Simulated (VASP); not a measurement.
Calculation: PBE GGA, VASP's PBE PAW potentials (set 64) (plane waves; VASP).

A VASP calculation is set up with these files.

INCAR:
```
! general
SYSTEM   =  Cu(210) slab
PREC     =  Normal
ENCUT    =  400
LREAL    =  Auto   ! projection in real space or not
LASPH    =  .TRUE.

! electronic loop
EDIFF    =  1E-5   ! SCF stop (eV)
NELM     =  100
NELMIN   =  4
ALGO     =  Normal   ! blocked Davidson
LMAXMIX  =  4   ! l cut-off of mixed one-centre charges

! smearing
ISMEAR   =  1
SIGMA    =  0.1

! functional
GGA      =  PE   ! PBE

! ions
IBRION   =  2
NSW      =  50
ISIF     =  2
EDIFFG   =  -0.03   ! ionic stop

! output
LWAVE    =  .TRUE.
LCHARG   =  .FALSE.

! other
LDIPOL   =  .TRUE.
IDIPOL   =  3
DIPOL    =  0.5 0.5 0.5
```

KPOINTS:
```
Automatic
0
Gamma
  8 8 1
```

File POSCAR:
```
Cu(210) slab
1
    4.4476652414    -0.0000000000     0.0000000000
    2.9651104963     3.3150938750    -0.0000000000
    0.0000000000     0.0000000000    29.7058692419
Cu
18
Direct
  0.4500000000   0.4500000000   0.2676470000
  0.7500000000   0.7500000000   0.2949830000
  0.0500000000   0.0500000000   0.3223180000
  0.3500000000   0.3500000000   0.3496540000
  0.6500000000   0.6500000000   0.3769900000
  0.9500000000   0.9500000000   0.4043250000
  0.2500000000   0.2500000000   0.4316610000
  0.5500000000   0.5500000000   0.4589970000
  0.8500000000   0.8500000000   0.4863320000
  0.1500000000   0.1500000000   0.5136680000
  0.4500000000   0.4500000000   0.5410030000
  0.7500000000   0.7500000000   0.5683390000
  0.0500000000   0.0500000000   0.5956750000
  0.3500000000   0.3500000000   0.6230100000
  0.6500000000   0.6500000000   0.6503460000
  0.9500000000   0.9500000000   0.6776820000
  0.2500000000   0.2500000000   0.7050170000
  0.5500000000   0.5500000000   0.7323530000
```

POTCAR, in this order: Cu (PBE.64 set). Program: vasp_std.

What VASP printed:

**OSZICAR**
```
...
DAV:   5    -0.789470594871E+02   -0.35660E+00   -0.35513E+00  5664   0.102E+01    0.310E+01
DAV:   6    -0.702110825757E+02    0.87360E+01   -0.17537E+02  5376   0.128E+02    0.163E+01
DAV:   7    -0.641098198822E+02    0.61013E+01   -0.31625E+01  5760   0.743E+01    0.437E+00
DAV:   8    -0.641262213188E+02   -0.16401E-01   -0.60534E+00  6124   0.497E+01    0.195E+00
DAV:   9    -0.641589022401E+02   -0.32681E-01   -0.19089E+00  6304   0.238E+01    0.260E+00
DAV:  10    -0.641391335162E+02    0.19769E-01   -0.80601E-01  5690   0.194E+01    0.201E+00
DAV:  11    -0.640666590834E+02    0.72474E-01   -0.22666E-01  6320   0.888E+00    0.645E-01
DAV:  12    -0.640668609234E+02   -0.20184E-03   -0.10692E-01  6472   0.417E+00    0.291E-01
DAV:  13    -0.640668477123E+02    0.13211E-04   -0.22634E-02  5410   0.194E+00    0.127E-01
DAV:  14    -0.640664391956E+02    0.40852E-03   -0.33026E-03  5634   0.105E+00    0.155E-01
DAV:  15    -0.640657148710E+02    0.72432E-03   -0.21735E-03  5648   0.874E-01    0.855E-02
DAV:  16    -0.640656976961E+02    0.17175E-04   -0.28756E-03  5640   0.538E-01    0.800E-02
DAV:  17    -0.640656598151E+02    0.37881E-04   -0.97897E-04  5376   0.384E-01    0.374E-02
DAV:  18    -0.640660112345E+02   -0.35142E-03   -0.54377E-04  5408   0.284E-01    0.788E-02
DAV:  19    -0.640661119307E+02   -0.10070E-03   -0.16276E-04  5546   0.213E-01    0.539E-02
DAV:  20    -0.640661343191E+02   -0.22388E-04   -0.30491E-04  5472   0.181E-01    0.855E-03
DAV:  21    -0.640662653410E+02   -0.13102E-03   -0.36971E-05  4528   0.988E-02    0.767E-03
DAV:  22    -0.640663462956E+02   -0.80955E-04   -0.15350E-05  3144   0.570E-02    0.791E-03
DAV:  23    -0.640663570799E+02   -0.10784E-04   -0.75898E-06  3276   0.421E-02    0.501E-03
DAV:  24    -0.640663839503E+02   -0.26870E-04   -0.63289E-06  3244   0.241E-02    0.291E-03
DAV:  25    -0.640663932366E+02   -0.92863E-05   -0.23470E-06  3214   0.182E-02
   1 F= -.64066393E+02 E0= -.64064345E+02  d E =-.640664E+02
       N       E                     dE             d eps       ncg     rms          rms(c)
DAV:   1    -0.640869530686E+02   -0.20569E-01   -0.14829E+01  5216   0.116E+01    0.410E-01
DAV:   2    -0.641164171517E+02   -0.29464E-01   -0.32768E-01  7552   0.596E+00    0.523E-01
DAV:   3    -0.641129282546E+02    0.34889E-02   -0.26563E-02  5534   0.437E+00    0.216E-01
DAV:   4    -0.641128932822E+02    0.34972E-04   -0.70250E-03  6038   0.133E+00    0.195E-01
DAV:   5    -0.641128409970E+02    0.52285E-04   -0.24678E-03  5412   0.892E-01    0.164E-01
DAV:   6    -0.641124963594E+02    0.34464E-03   -0.12007E-03  6718   0.387E-01    0.810E-02
DAV:   7    -0.641124365814E+02    0.59778E-04   -0.74391E-04  8480   0.565E-01    0.384E-02
DAV:   8    -0.641124191062E+02    0.17475E-04   -0.11565E-04  6058   0.315E-01    0.148E-02
DAV:   9    -0.641124280851E+02   -0.89790E-05   -0.77976E-05  4944   0.116E-01
   2 F= -.64112428E+02 E0= -.64110894E+02  d E =-.460348E-01
       N       E                     dE             d eps       ncg     rms          rms(c)
DAV:   1    -0.640426518636E+02    0.69767E-01   -0.58819E+01  5218   0.238E+01    0.828E-01
DAV:   2    -0.641717389597E+02   -0.12909E+00   -0.14156E+00  7570   0.121E+01    0.102E+00
DAV:   3    -0.641570825468E+02    0.14656E-01   -0.92335E-02  5616   0.865E+00    0.416E-01
DAV:   4    -0.641571558790E+02   -0.73332E-04   -0.27098E-02  6338   0.261E+00    0.380E-01
DAV:   5    -0.641570211011E+02    0.13478E-03   -0.10198E-02  5500   0.190E+00    0.325E-01
DAV:   6    -0.641556243200E+02    0.13968E-02   -0.47922E-03  7394   0.682E-01    0.163E-01
DAV:   7    -0.641552477747E+02    0.37655E-03   -0.23624E-03  8406   0.855E-01    0.686E-02
DAV:   8    -0.641551919433E+02    0.55831E-04   -0.37445E-04  5904   0.526E-01    0.389E-02
DAV:   9    -0.641551995256E+02   -0.75823E-05   -0.23862E-04  6908   0.187E-01    0.344E-02
DAV:  10    -0.641551914962E+02    0.80294E-05   -0.96770E-05  5136   0.151E-01
   3 F= -.64155191E+02 E0= -.64154682E+02  d E =-.887983E-01
       N       E                     dE             d eps       ncg     rms          rms(c)
DAV:   1    -0.641545808432E+02    0.61868E-03   -0.66714E-01  5258   0.246E+00    0.707E-02
DAV:   2    -0.641556522315E+02   -0.10714E-02   -0.11473E-02  7512   0.104E+00    0.931E-02
DAV:   3    -0.641555868399E+02    0.65392E-04   -0.11690E-03  5404   0.801E-01    0.420E-02
DAV:   4    -0.641555880750E+02   -0.12351E-05   -0.24651E-04  5498   0.246E-01    0.372E-02
DAV:   5    -0.641555882252E+02   -0.15016E-06   -0.89984E-05  5142   0.206E-01
   4 F= -.64155588E+02 E0= -.64155176E+02  d E =-.891950E-01
       N       E                     dE             d eps       ncg     rms          rms(c)
DAV:   1    -0.641559730013E+02   -0.38493E-03   -0.43111E+00  5208   0.650E+00    0.142E-01
DAV:   2    -0.641634550891E+02   -0.74821E-02   -0.78122E-02  7490   0.188E+00    0.176E-01
DAV:   3    -0.641632792002E+02    0.17589E-03   -0.32617E-03  5360   0.111E+00    0.115E-01
DAV:   4    -0.641632239657E+02    0.55235E-04   -0.61147E-04  6606   0.447E-01    0.101E-01
DAV:   5    -0.641631380006E+02    0.85965E-04   -0.38032E-04  7044   0.509E-01    0.778E-02
DAV:   6    -0.641630162179E+02    0.12178E-03   -0.64267E-04  8690   0.665E-01    0.323E-02
DAV:   7    -0.641630132577E+02    0.29602E-05   -0.25088E-04  7390   0.303E-01    0.125E-02
DAV:   8    -0.641630175274E+02   -0.42698E-05   -0.59856E-05  5006   0.792E-02
   5 F= -.64163018E+02 E0= -.64162712E+02  d E =-.742930E-02
       N       E                     dE             d eps       ncg     rms          rms(c)
DAV:   1    -0.641597478984E+02    0.32654E-02   -0.37710E+00  5214   0.608E+00    0.134E-01
DAV:   2    -0.641663076201E+02   -0.65597E-02   -0.68697E-02  7492   0.172E+00    0.161E-01
DAV:   3    -0.641661278275E+02    0.17979E-03   -0.24517E-03  5256   0.852E-01    0.104E-01
DAV:   4    -0.641660795539E+02    0.48274E-04   -0.47249E-04  5470   0.375E-01    0.912E-02
DAV:   5    -0.641660005593E+02    0.78995E-04   -0.33218E-04  6926   0.493E-01    0.670E-02
DAV:   6    -0.641659283241E+02    0.72235E-04   -0.63853E-04  8116   0.717E-01    0.351E-02
DAV:   7    -0.641659128908E+02    0.15433E-04   -0.31952E-04  8536   0.413E-01    0.130E-02
DAV:   8    -0.641659159620E+02   -0.30713E-05   -0.64891E-05  5106   0.105E-01
   6 F= -.64165916E+02 E0= -.64165707E+02  d E =-.103277E-01
       N       E                     dE             d eps       ncg     rms          rms(c)
DAV:   1    -0.641657865501E+02    0.12634E-03   -0.13952E-01  5226   0.117E+00    0.255E-02
DAV:   2    -0.641660304076E+02   -0.24386E-03   -0.25057E-03  7492   0.298E-01    0.235E-02
DAV:   3    -0.641660261341E+02    0.42734E-05   -0.46200E-05  4964   0.155E-01    0.167E-02
DAV:   4    -0.641660247338E+02    0.14003E-05   -0.11636E-05  2922   0.917E-02
   7 F= -.64166025E+02 E0= -.64165832E+02  d E =-.104365E-01
       N       E                     dE             d eps       ncg     rms          rms(c)
DAV:   1    -0.641659977644E+02    0.28370E-04   -0.75466E-03  5316   0.301E-01    0.106E-02
DAV:   2    -0.641660163774E+02   -0.18613E-04   -0.16365E-04  5558   0.329E-01    0.196E-02
DAV:   3    -0.641660086851E+02    0.76923E-05   -0.11907E-04  5446   0.258E-01    0.490E-03
DAV:   4    -0.641660105449E+02   -0.18598E-05   -0.21566E-05  3008   0.459E-02
   8 F= -.64166011E+02 E0= -.64165815E+02  d E =-.104223E-01
       N       E                     dE             d eps       ncg     rms          rms(c)
DAV:   1    -0.641658099603E+02    0.19872E-03   -0.63272E-01  5216   0.247E+00    0.478E-02
DAV:   2    -0.641668840695E+02   -0.10741E-02   -0.11047E-02  7364   0.669E-01    0.533E-02
DAV:   3    -0.641668727290E+02    0.11340E-04   -0.27091E-04  5562   0.289E-01    0.396E-02
DAV:   4    -0.641668660731E+02    0.66559E-05   -0.53123E-05  4362   0.176E-01
   9 F= -.64166866E+02 E0= -.64166678E+02  d E =-.855528E-03
```

File OUTCAR:
```
------------------------ aborting loop because EDIFF is reached ----------------------------------------
  FORCE on cell =-STRESS in cart. coord.  units (eV):
  Direction    XX          YY          ZZ          XY          YZ          ZX
  --------------------------------------------------------------------------------------
  Total       -2.9175580     -3.1398194     -1.2534370      0.1242476      0.0336379      0.0752166
  in kB      -10.6723460    -11.4853718     -4.5850378      0.4544943      0.1230463      0.2751402
  external PRESSURE =      -8.9142519 kB  Pullay stress =       0.0000000 kB
  volume of cell :      438.00
      direct lattice vectors                 reciprocal lattice vectors
     4.447665241  0.000000000  0.000000000     0.224837065 -0.201100411  0.000000000
     2.965110496  3.315093875  0.000000000     0.000000000  0.301650583  0.000000000
     0.000000000  0.000000000 29.705869242     0.000000000  0.000000000  0.033663381
 POSITION                                       TOTAL-FORCE (eV/Angst)
 -----------------------------------------------------------------------------------
      3.32225      1.48575      8.06040        -0.009073     -0.004057      0.008363
      5.56168      2.48726      8.74707         0.004172      0.001866      0.005834
      0.38838      0.17369      9.50893        -0.000337     -0.000151      0.009499
      2.58151      1.15449     10.37893        -0.003300     -0.001476      0.012000
      4.81119      2.15163     11.19173         0.001727      0.000772     -0.004508
      7.04751      3.15174     11.99814        -0.001301     -0.000582      0.002155
      1.86321      0.83325     12.80971        -0.000115     -0.000051      0.005340
      4.08000      1.82463     13.63275         0.001345      0.000601     -0.004598
      6.29976      2.81734     14.45182         0.004702      0.002103     -0.005256
      1.11302      0.49776     15.25405        -0.004702     -0.002103      0.005256
      3.33277      1.49046     16.07312        -0.001345     -0.000601      0.004598
      5.54957      2.48184     16.89616         0.000115      0.000051     -0.005340
      0.36527      0.16335     17.70773         0.001301      0.000582     -0.002155
      2.60159      1.16347     18.51413        -0.001727     -0.000772      0.004508
      4.83126      2.16061     19.32694         0.003300      0.001476     -0.012000
      7.02440      3.14140     20.19694         0.000337      0.000151     -0.009499
      1.85110      0.82784     20.95880        -0.004172     -0.001866     -0.005834
      4.09053      1.82934     21.64547         0.009073      0.004057     -0.008363
 -----------------------------------------------------------------------------------
    total drift:                                0.000000      0.000000      0.000000
  FREE ENERGIE OF THE ION-ELECTRON SYSTEM (eV)
  ---------------------------------------------------
  free  energy   TOTEN  =       -64.1668660731 eV

  energy  without entropy=      -64.1663010660  energy(sigma->0) =      -64.16667774

 reached required accuracy - stopping structural energy minimisation
```
(Selected blocks of OUTCAR.)

File CONTCAR:
```
Cu(210) slab
   1.00000000000000
     4.4476652414000002    0.0000000000000000    0.0000000000000000
     2.9651104962999999    3.3150938750000001    0.0000000000000000
     0.0000000000000000    0.0000000000000000   29.7058692419000003
  Cu
    18
Direct
     0.4481784556738910    0.4481784556738910    0.2713402888100276
     0.7502825146880628    0.7502825146880628    0.2944559758097921
     0.0523934146856686    0.0523934146856686    0.3201027587962644
     0.3482516820504172    0.3482516820504172    0.3493898607801420
     0.6490400182253285    0.6490400182253285    0.3767516359647199
     0.9507243697694188    0.9507243697694188    0.4038980885249762
     0.2513511877425979    0.2513511877425979    0.4312182085855488
     0.5504015493997614    0.5504015493997614    0.4589245108860522
     0.8498517575116263    0.8498517575116263    0.4864970956508279
     0.1501482424883737    0.1501482424883737    0.5135029043491719
     0.4495984506002387    0.4495984506002387    0.5410754891139479
     0.7486488122574020    0.7486488122574020    0.5687817914144512
     0.0492756302305812    0.0492756302305812    0.5961019114750239
     0.3509599817746714    0.3509599817746714    0.6232483640352799
     0.6517483179495828    0.6517483179495828    0.6506101392198579
     0.9476065853143314    0.9476065853143314    0.6798972412037355
     0.2497174853119373    0.2497174853119373    0.7055440241902079
     0.5518215443261091    0.5518215443261091    0.7286597111899724
```

The cell is a thin slab with vacuum, built from Cu (fcc): (210) face.
